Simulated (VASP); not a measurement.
# Which face does La expose?

How do surface energy, work function and relaxation of La depend on the face?

Method: PBE; plane waves and PAW (La), in VASP 6.6.1.

Most raw output is cut from this account.

### 1. Set-up

The structure is hexagonal, space group P6_3/mmc (No. 194). The conventional cell has a = 3.750 Å, b = 3.750 Å, c = 6.071 Å, α = 90.00°, β = 90.00°, γ = 120.00°. La has 12 La at 3.73 to 3.75 Å nearest.

Coordinates:

```xyz
2
Lattice="3.7500 0.0000 0.0000 -1.8750 3.2476 0.0000 0.0000 0.0000 6.0713" Properties=species:S:1:pos:R:3 pbc="T T T"
La    0.0000    0.0000    0.0000
La    0.0000    2.1651    3.0356
```

### 2. The bulk reference, job relaxation, k-mesh 12×12×7

The bulk crystal is relaxed first, so that the slabs are cut at this functional's lattice.

INCAR reads:

```
SYSTEM = La
PREC = Accurate
ENCUT = 420
EDIFF = 1E-06
NELM = 120
ISMEAR = 1
SIGMA = 0.15
LREAL = .FALSE.
ALGO = Normal
GGA = PE
NBANDS = 17
LASPH = .TRUE.
LORBIT = 11
LWAVE = .FALSE.
LCHARG = .FALSE.
KPAR = 4
IBRION = 2
NSW = 30
ISIF = 3
EDIFFG = -0.01
POTIM = 0.4
```

POSCAR reads:

```
La
1.0
    3.7500000000      0.0000000000      0.0000000000
   -1.8750000000      3.2475952642      0.0000000000
    0.0000000000      0.0000000000      6.0712500000
La
2
Direct
    0.0000000000      0.0000000000      0.0000000000
    0.3333333333      0.6666666667      0.5000000000
```

KPOINTS reads:

```
Automatic mesh
0
Gamma
12 12 7
0 0 0
```

PAW data sets: La (PBE family, release 64).

The run is started by

```console
$ mpirun -np 4 vasp_std
```

It took 43 s on 4 MPI ranks of Intel Xeon 6975P-C (Granite Rapids), shared host; peak memory 0.91 GiB; 2.8 min of CPU time.

The run keeps the 24 symmetry operations of its start, so it cannot find a distortion of lower symmetry.

The steps of the relaxation:

```csv
step,energy less that of the first step (eV),largest force (eV/Å),pressure (GPa),volume (Å³)
1,0.0000,0.0000,0.53,73.94
2,-0.0022,0.0000,0.13,74.99
3,-0.0024,0.0000,-0.03,75.44
4,-0.0024,0.0000,0.00,75.39
5,-0.0025,0.0000,0.00,75.39
6,-0.0025,0.0000,0.00,75.38
```

```csv
"conventional cell, symmetrised",before,after,change
a (Å),3.750,3.783,+0.9 %
b (Å),3.750,3.783,+0.9 %
c (Å),6.071,6.082,+0.2 %
volume (Å³/atom),36.97,37.69,+2.0 %
```

The relaxed structure:

```xyz
2
Lattice="3.7830 0.0000 0.0000 -1.8915 3.2762 0.0000 0.0000 0.0000 6.0824" Properties=species:S:1:pos:R:3 pbc="T T T"
La    0.0000    0.0000    0.0000
La    0.0000    2.1841    3.0412
```

Numbers from this step:

```yaml
electronic_cycles: 46
electrons: 22
free_energy_toten: -9.715 eV
energy_at_zero_smearing: -9.715 eV
fermi_energy: 7.710 eV
metallic: yes
```

The run ended after 6 ionic steps, 0.003 eV below its first step, once forces and stress met EDIFFG = -0.01.

Energy at zero smearing: -9.71506 eV.

### 3. The bulk reference, job self-consistent run, k-mesh 14×14×8

INCAR reads:

```
SYSTEM = La
PREC = Normal
ENCUT = 320
EDIFF = 1E-06
NELM = 120
ISMEAR = 1
SIGMA = 0.15
LREAL = .FALSE.
ALGO = Fast
GGA = PE
NBANDS = 17
LASPH = .TRUE.
LORBIT = 11
LWAVE = .FALSE.
LCHARG = .FALSE.
KPAR = 4
```

POSCAR reads:

```
La
1.0
    3.7830110689      0.0000000000      0.0000000000
   -1.8915055344      3.2761836885      0.0000000000
    0.0000000000      0.0000000000      6.0824390053
La
2
Direct
    0.0000000000      0.0000000000      0.0000000000
    0.3333333333      0.6666666667      0.5000000000
```

KPOINTS reads:

```
Automatic mesh
0
Gamma
14 14 8
0 0 0
```

The run is started by

```console
$ mpirun -np 4 vasp_std
```

The job ended after 17 s (4 MPI ranks; peak memory 0.78 GiB; 66 s of CPU time).

Numbers from this step:

```
electronic cycles       : 30
free energy (TOTEN)     : -9.703 eV
energy at zero smearing : -9.702 eV
Fermi energy            : 7.708 eV
```

Energy at zero smearing: -9.70204 eV.

The run ends at a pressure of -0.10 GPa.

### 4. Relaxing the slab, 8 atoms, face La(0001)

System of this step: La(0001). The cell holds 8 atoms: 8 La. Its edges and angles: a = 3.783 Å, b = 3.783 Å, c = 36.289 Å, α = 90.0°, β = 90.0°, γ = 60.0°. It derives from La. 8 layers of hcp La, cut at this functional's lattice. Vacuum lies along c.

All atoms relax at the fixed cell.

INCAR reads:

```
SYSTEM = La
PREC = Normal
ENCUT = 320
EDIFF = 1E-05
NELM = 120
ISMEAR = 1
SIGMA = 0.15
LREAL = .FALSE.
ALGO = Fast
GGA = PE
NBANDS = 54
LASPH = .TRUE.
LORBIT = 11
LWAVE = .FALSE.
LCHARG = .FALSE.
KPAR = 4
IBRION = 2
NSW = 40
ISIF = 2
EDIFFG = -0.03
POTIM = 0.4
MAXMIX = 40
```

POSCAR reads:

```
La
1.0
    3.7830110689      0.0000000000      0.0000000000
    1.8915055344      3.2761836885      0.0000000000
    0.0000000000      0.0000000000     36.2885365186
La
8
Direct
    0.6666666700      0.6666666700      0.2066768400
    0.0000000000      0.0000000000      0.2904834600
    0.6666666700      0.6666666700      0.3742900700
    0.0000000000      0.0000000000      0.4580966900
    0.6666666700      0.6666666700      0.5419033100
    0.0000000000      0.0000000000      0.6257099300
    0.6666666700      0.6666666700      0.7095165400
    0.0000000000      0.0000000000      0.7933231600
```

KPOINTS reads:

```
Automatic mesh
0
Gamma
9 9 1
0 0 0
```

The run is started by

```console
$ mpirun -np 4 vasp_std
```

It took 3.7 min on 4 MPI ranks; peak memory 1.2 GiB; 15 min of CPU time.

The run keeps the 12 symmetry operations of its start, so it cannot find a distortion of lower symmetry.

The steps of the relaxation:

```csv
step,energy less that of the first step (eV),largest force (eV/Å)
1,0.0000,0.2715
2,-0.0076,0.2178
3,-0.0257,0.1320
4,-0.0310,0.0965
5,-0.0342,0.0171
```

The atoms that moved most (Å):

```csv
atom,dx,dy,dz,length
La7,0.000,0.000,0.078,0.078
La2,0.000,0.000,-0.078,0.078
La1,0.000,0.000,0.042,0.042
La8,0.000,0.000,-0.042,0.042
La3,0.000,0.000,0.034,0.034
La6,0.000,0.000,-0.034,0.034
La4,0.000,0.000,-0.020,0.020
La5,0.000,0.000,0.020,0.020
```

Final coordinates:

```
La
1.0
     3.78301    0.00000    0.00000
     1.89151    3.27618    0.00000
     0.00000    0.00000   36.28854
La
8
Direct
  0.66667 0.66667 0.20784
  0.00000 0.00000 0.28833
  0.66667 0.66667 0.37522
  0.00000 0.00000 0.45754
  0.66667 0.66667 0.54246
  0.00000 0.00000 0.62478
  0.66667 0.66667 0.71167
  0.00000 0.00000 0.79216
```

Numbers from this step:

```yaml
electronic_cycles: 175
electrons: 88
free_energy_toten: -37.71 eV
energy_at_zero_smearing: -37.71 eV
fermi_energy: 4.198 eV
```

The run ended after 5 ionic steps, 0.034 eV below its first step, once the forces on the free atoms met EDIFFG = -0.03.

### 5. Potential and states of the slab, 8 atoms, face La(0001)

A static run writes the electrostatic potential without exchange and correlation (LVHAR), which is flat in the vacuum and gives the level to count from. The dipole correction cancels the field that unlike faces would set up across the vacuum.

INCAR reads:

```
SYSTEM = La
PREC = Normal
ENCUT = 320
EDIFF = 1E-06
NELM = 120
ISMEAR = 1
SIGMA = 0.15
LREAL = .FALSE.
ALGO = Fast
GGA = PE
NBANDS = 54
LASPH = .TRUE.
LORBIT = 11
LWAVE = .FALSE.
LCHARG = .TRUE.
KPAR = 4
IDIPOL = 3
LDIPOL = .TRUE.
DIPOL = 0.5 0.5 0.5
LVHAR = .TRUE.
LVACPOTAV = .TRUE.
NEDOS = 1500
```

POSCAR reads:

```
La
1.0
    3.7830110689      0.0000000000      0.0000000000
    1.8915055344      3.2761836885      0.0000000000
    0.0000000000      0.0000000000     36.2885365186
La
8
Direct
    0.6666666700      0.6666666700      0.2078369235
    0.0000000000      0.0000000000      0.2883323187
    0.6666666700      0.6666666700      0.3752198115
    0.0000000000      0.0000000000      0.4575436363
    0.6666666700      0.6666666700      0.5424563637
    0.0000000000      0.0000000000      0.6247801885
    0.6666666700      0.6666666700      0.7116676813
    0.0000000000      0.0000000000      0.7921630765
```

KPOINTS is that of step 4.

The run is started by

```console
$ mpirun -np 4 vasp_std
```

Wall time 2 min (4 MPI ranks); peak memory 1.2 GiB; 8 min of CPU time.

This step gave:

```
electronic cycles                          : 87
Fermi energy                               : 4.199 eV
dipole moment                              : 0, 0, 0 e·Å
vacuum levels                              : 7.352, 7.352 eV
work functions of the upper and lower face : 3.153, 3.153 eV
```

The planar average of the electrostatic potential oscillates, so the rows of the table below give means over windows of 3.06 Å about each position, cut where the curve ends. Its maxima inside the range that stand out by 2 % of the span (Å: eV): 9.0: 0.383, 12.0: 0.949, 15.1: 0.565, 18.1: 0.775, 21.2: 0.565, 24.3: 0.949, 27.3: 0.383. Its minima: 7.5: -19.6, 10.4: -19.4, 13.6: -19.6, 16.6: -19.4, 19.7: -19.4, 22.7: -19.6, 25.9: -19.4, 28.8: -19.6.

Zero at the Fermi level. The planar average of the electrostatic potential by height; means over each step:

```csv
height (Å),planar average of the electrostatic potential (eV)
1.53,3.16
4.59,2.70
7.65,-7.86
10.71,-7.56
13.77,-7.67
16.83,-7.62
19.89,-7.66
22.95,-7.61
26.01,-7.64
29.07,-7.69
32.13,2.95
35.19,3.16
```

Density of states in the PAW spheres, an atom over height of the layer and energy from the Fermi level.

Values in states/eV, 22 rows by 8 columns, each cell a mean:
```
0.90 0.62 0.72 0.63 0.63 0.72 0.62 0.90
1.02 0.89 0.98 0.91 0.91 0.98 0.89 1.02
0.75 0.76 0.70 0.71 0.71 0.70 0.76 0.75
0.64 0.62 0.54 0.59 0.59 0.54 0.62 0.64
0.61 0.71 0.70 0.67 0.67 0.70 0.71 0.61
0.23 0.32 0.39 0.40 0.40 0.39 0.32 0.23
0.05 0.05 0.06 0.05 0.05 0.06 0.05 0.05
0.02 0.02 0.02 0.02 0.02 0.02 0.02 0.02
0.01 0.01 0.02 0.02 0.02 0.02 0.01 0.01
0.00 0.00 0.00 0.00 0.00 0.00 0.00 0.00
0.00 0.00 0.00 0.00 0.00 0.00 0.00 0.00
0.00 0.00 0.00 0.00 0.00 0.00 0.00 0.00
0.00 0.00 0.00 0.00 0.00 0.00 0.00 0.00
0.00 0.00 0.00 0.00 0.00 0.00 0.00 0.00
0.00 0.00 0.00 0.00 0.00 0.00 0.00 0.00
0.00 0.00 0.00 0.00 0.00 0.00 0.00 0.00
0.00 0.00 0.00 0.00 0.00 0.00 0.00 0.00
0.00 0.00 0.00 0.00 0.00 0.00 0.00 0.00
0.00 0.00 0.00 0.00 0.00 0.00 0.00 0.00
0.00 0.00 0.00 0.00 0.00 0.00 0.00 0.00
0.00 0.00 0.00 0.00 0.00 0.00 0.00 0.00
0.00 0.00 0.00 0.00 0.00 0.00 0.00 0.00
```
Columns: height of the layer (Å) from 7.5 to 28.7; rows upwards: energy from the Fermi level (eV) from -7.9 to 0.5.

Valence density in the ca plane at fractional y = 0.000, with atoms of La within 0.2 Å of it. It is the smooth field of the valence electrons, not physical close to the nuclei.

Ten even steps from '0' (0.0 e/Å³) to '9' (1.6 e/Å³), each cell a mean:
```
20000000002696795100000000028958930000000000
10000000001379962000000000014899620000000000
00001110000134421000011100001343200000000000
00011221000001100000112210000111000000000000
00012321000000000000123210000000000000000000
00012221000000000000122210000000000000000000
00001111000012210000011110001122100000000000
00000000000257741000000000013676310000000000
10000000001599994100000000026999820000000000
20000000002792495100000000139816940000000000
```
Columns run along c (16.0 Å, from fractional 0.49 to 0.93 of the cell), rows up along a (3.8 Å). Atoms in or near the plane, at fractional coordinates: La at (0.62, 0.00), La at (0.79, 0.00).

The map of layer states is cut here 0.5 eV above the Fermi level, so it leaves out the states above that.

The vacuum level lies 3.15 eV above the Fermi level at the upper face; both faces agree, as the slab has next to no dipole.

The program found no field-free point at its default tolerance, but its printed level agrees with the flat part of the planar average.

On this mesh the fine structure of the density of states is sampling noise, and high empty states may be cut by the number of bands.

### 6. Surface relaxation, 12 atoms, face La(10-10)

System of this step: La(10-10). The cell holds 12 atoms: 12 La. Its edges and angles: a = 3.783 Å, b = 6.082 Å, c = 32.473 Å, α = 90.0°, β = 90.0°, γ = 90.0°. It derives from La. 12 layers of hcp La, cut at this functional's lattice. Vacuum lies along c.

INCAR reads:

```
SYSTEM = La
PREC = Normal
ENCUT = 320
EDIFF = 1E-05
NELM = 120
ISMEAR = 1
SIGMA = 0.15
LREAL = .FALSE.
ALGO = Fast
GGA = PE
NBANDS = 81
LASPH = .TRUE.
LORBIT = 11
LWAVE = .FALSE.
LCHARG = .FALSE.
KPAR = 4
IBRION = 2
NSW = 40
ISIF = 2
EDIFFG = -0.03
POTIM = 0.4
MAXMIX = 40
```

POSCAR reads:

```
La
1.0
    3.7830110689      0.0000000000      0.0000000000
    0.0000000000      6.0824390053      0.0000000000
    0.0000000000      0.0000000000     32.4729796718
La
12
Direct
    0.0000000000      0.0000000000      0.2309612500
    0.5000000000      0.0000000000      0.3318507800
    0.5000000000      0.5000000000      0.2645910900
    0.0000000000      0.0000000000      0.4327403100
    0.0000000000      0.5000000000      0.3654806300
    0.5000000000      0.0000000000      0.5336298400
    0.5000000000      0.5000000000      0.4663701600
    0.0000000000      0.0000000000      0.6345193700
    0.0000000000      0.5000000000      0.5672596900
    0.5000000000      0.0000000000      0.7354089100
    0.5000000000      0.5000000000      0.6681492200
    0.0000000000      0.5000000000      0.7690387500
```

KPOINTS reads:

```
Automatic mesh
0
Gamma
8 5 1
0 0 0
```

The run is started by

```console
$ mpirun -np 4 vasp_std
```

Elapsed: 23 min, on 4 MPI ranks; peak memory 2 GiB.

The run keeps the 8 symmetry operations of its start, so it cannot find a distortion of lower symmetry.

The steps of the relaxation:

```csv
step,energy less that of the first step (eV),largest force (eV/Å)
1,0.0000,0.2142
2,-0.0080,0.1803
3,-0.0246,0.1152
4,-0.0335,0.0523
5,-0.0345,0.0297
```

The atoms that moved most (Å):

```csv
atom,dx,dy,dz,length
La2,0.000,0.000,-0.070,0.070
La11,0.000,0.000,0.070,0.070
La12,0.000,0.000,-0.062,0.062
La1,0.000,0.000,0.062,0.062
La8,0.000,0.000,0.038,0.038
La5,0.000,0.000,-0.038,0.038
La3,0.000,0.000,0.037,0.037
La10,0.000,0.000,-0.037,0.037
```

Final coordinates:

```cif
data_structure
_symmetry_space_group_name_H-M 'P 1'
_symmetry_Int_Tables_number 1
_cell_length_a 3.7830
_cell_length_b 6.0824
_cell_length_c 32.4730
_cell_angle_alpha 90.000
_cell_angle_beta 90.000
_cell_angle_gamma 90.000
_cell_volume 747.20
loop_
_atom_site_label
_atom_site_type_symbol
_atom_site_fract_x
_atom_site_fract_y
_atom_site_fract_z
_atom_site_occupancy
La1 La 0.00000 0.00000 0.23287 1
La2 La 0.50000 0.00000 0.32970 1
La3 La 0.50000 0.50000 0.26573 1
La4 La 0.00000 0.00000 0.43308 1
La5 La 0.00000 0.50000 0.36431 1
La6 La 0.50000 0.00000 0.53357 1
La7 La 0.50000 0.50000 0.46643 1
La8 La 0.00000 0.00000 0.63569 1
La9 La 0.00000 0.50000 0.56692 1
La10 La 0.50000 0.00000 0.73427 1
La11 La 0.50000 0.50000 0.67030 1
La12 La 0.00000 0.50000 0.76713 1
```

Numbers from this step:

```yaml
electronic_cycles: 182
electrons: 132
free_energy_toten: -56.0134 eV
energy_at_zero_smearing: -56.0076 eV
fermi_energy: 3.562 eV
```

The run ended after 5 ionic steps, 0.035 eV below its first step, once the forces on the free atoms met EDIFFG = -0.03.

### 7. Vacuum level and density of states, 12 atoms, face La(10-10)

INCAR reads:

```
SYSTEM = La
PREC = Normal
ENCUT = 320
EDIFF = 1E-06
NELM = 120
ISMEAR = 1
SIGMA = 0.15
LREAL = .FALSE.
ALGO = Fast
GGA = PE
NBANDS = 81
LASPH = .TRUE.
LORBIT = 11
LWAVE = .FALSE.
LCHARG = .TRUE.
KPAR = 4
IDIPOL = 3
LDIPOL = .TRUE.
DIPOL = 0.5 0.5 0.5
LVHAR = .TRUE.
LVACPOTAV = .TRUE.
NEDOS = 1500
```

POSCAR reads:

```
La
1.0
    3.7830110689      0.0000000000      0.0000000000
    0.0000000000      6.0824390053      0.0000000000
    0.0000000000      0.0000000000     32.4729796718
La
12
Direct
    0.0000000000      0.0000000000      0.2328723756
    0.5000000000      0.0000000000      0.3296994576
    0.5000000000      0.5000000000      0.2657282907
    0.0000000000      0.0000000000      0.4330827697
    0.0000000000      0.5000000000      0.3643147780
    0.5000000000      0.0000000000      0.5335652284
    0.5000000000      0.5000000000      0.4664347716
    0.0000000000      0.0000000000      0.6356852220
    0.0000000000      0.5000000000      0.5669172303
    0.5000000000      0.0000000000      0.7342717093
    0.5000000000      0.5000000000      0.6703005424
    0.0000000000      0.5000000000      0.7671276244
```

KPOINTS is that of step 6.

The run is started by

```console
$ mpirun -np 4 vasp_std
```

It took 12 min on 4 MPI ranks; peak memory 1.9 GiB; 38 min of CPU time.

Numbers from this step:

```
electronic cycles                          : 94
Fermi energy                               : 3.563 eV
vacuum levels                              : 6.547, 6.547 eV
work functions of the upper and lower face : 2.984, 2.984 eV
```

Zero at the Fermi level. The planar average of the electrostatic potential by height:

```csv
height (Å),planar average of the electrostatic potential (eV)
0,2.99
1,2.99
2,2.99
3,2.98
4,2.96
5,2.82
6,1.90
7,-5.21
8,-12.4
9,-7.73
10,-3.49
11,-11.5
12,-9.88
13,-1.09
14,-10.9
15,-11.8
16,-2.03
17,-8.28
18,-12.1
19,-4.77
20,-4.07
21,-11.6
22,-9.22
23,-2.30
24,-11.9
25,-11.1
26,0.272
27,2.58
28,2.93
29,2.98
30,2.98
31,2.99
32,2.99
```

Density of states in the PAW spheres, an atom over height of the layer and energy from the Fermi level.

Ten even steps from '0' (0.00 states/eV) to '9' (1.14 states/eV), each cell a mean:
```
965454454569
987888888789
666666666666
555544445555
456666666654
223333333322
000000000000
000000000000
000000000000
000000000000
000000000000
000000000000
000000000000
000000000000
000000000000
000000000000
000000000000
000000000000
000000000000
000000000000
000000000000
000000000000
```
Columns: height of the layer (Å) from 7.6 to 24.9 (not evenly spaced); rows upwards: energy from the Fermi level (eV) from -7.9 to 0.5.

Valence density in the ca plane at fractional y = 0.000, with atoms of La within 0.2 Å of it. It is the smooth field of the valence electrons, not physical close to the nuclei.

Values in e/Å³, 6 rows by 16 columns, each cell a mean:
```
1.4 0.6 0.1 0.2 0.1 0.2 1.3 1.2 0.2 0.1 0.2 0.1 0.0 0.0 0.0 0.0
0.7 0.2 0.3 1.1 0.5 0.1 0.5 0.5 0.1 0.7 0.9 0.1 0.0 0.0 0.0 0.0
0.1 0.1 0.6 1.1 1.0 0.1 0.1 0.1 0.2 1.2 1.2 0.3 0.0 0.0 0.0 0.0
0.2 0.1 0.5 1.3 0.9 0.1 0.1 0.2 0.2 1.2 1.3 0.2 0.0 0.0 0.0 0.0
1.1 0.3 0.2 0.7 0.3 0.1 0.9 0.8 0.1 0.4 0.6 0.1 0.0 0.0 0.0 0.0
1.1 0.7 0.1 0.1 0.1 0.3 1.2 1.2 0.2 0.1 0.1 0.1 0.0 0.0 0.0 0.0
```
Columns run along c (16.0 Å, from fractional 0.43 to 0.92 of the cell), rows up along a (3.8 Å). Atoms in or near the plane, at fractional coordinates: La at (0.43, 0.00), La at (0.53, 0.50), La at (0.64, 0.00), La at (0.73, 0.50).

The map of layer states is cut here 0.5 eV above the Fermi level, so it leaves out the states above that.

The vacuum level lies 2.98 eV above the Fermi level at the upper face; both faces agree, as the slab has next to no dipole.

The program found no field-free point at its default tolerance, but its printed level agrees with the flat part of the planar average.

On this mesh the fine structure of the density of states is sampling noise, and high empty states may be cut by the number of bands.

### 8. The faces side by side

This step: surfaces of a metal, PBE; plane waves and PAW (VASP 6.6.1).

This step runs nothing: it gathers the runs above.

Symmetric slabs, all atoms free. All faces:

```csv
face,layers,area a surface atom (Å²),work function (eV),surface energy as cut (J/m²),surface energy relaxed (J/m²),change of the top spacing (%)
La(0001),8,12.39,3.152,0.732,0.7098,-3.95
La(10-10),12,23.01,2.984,0.7796,0.7675,-2.3
```

Each surface energy is the slab's energy less its number of atoms times the bulk energy of -4.8510 eV, over twice the cell's area.

### 9. Summary of results

```
La(0001)  : 0.71 J/m², 3.15 eV
La(10-10) : 0.77 J/m², 2.98 eV
```

In words: The cheapest face is La(0001) at 0.71 J/m², against 0.77 for La(10-10). The work functions are 3.15 eV for La(0001) and 2.98 eV for La(10-10). The densest face has the highest work function, as the smoothing of the electron density over an open face lowers the surface dipole. The densest face is also the cheapest, since it cuts the fewest bonds an area. The top spacing changes by -4.0 % on La(0001) and -2.3 % on La(10-10). Of the two ends of the prism face, the one with the short outer spacing was run. One thickness was run for each face, and bulk and slab meshes don't match, which leaves some hundredths of a J/m². The cells are 1 × 1 and can't reconstruct. Spin-orbit coupling is left out, which matters for a heavy metal.

[Lines on the potential files, build, host, timing and source positions are cut from VASP's logs without a mark.]

[Logs are printed without paths, hosts, clocks, repeated set-up lines and the standing remarks that a program may print on its own settings, such as how far it seeks lower states.]

[Hosts, paths, dates, database ids (printed as entryN), source tags and the programs' standing remarks are cut or masked in the printed files.]

[Runs that stopped without an error message from VASP are left out.]

[In band tables of VASP the shares of atoms and orbitals are scaled to a sum of 1 inside the atoms' spheres.]
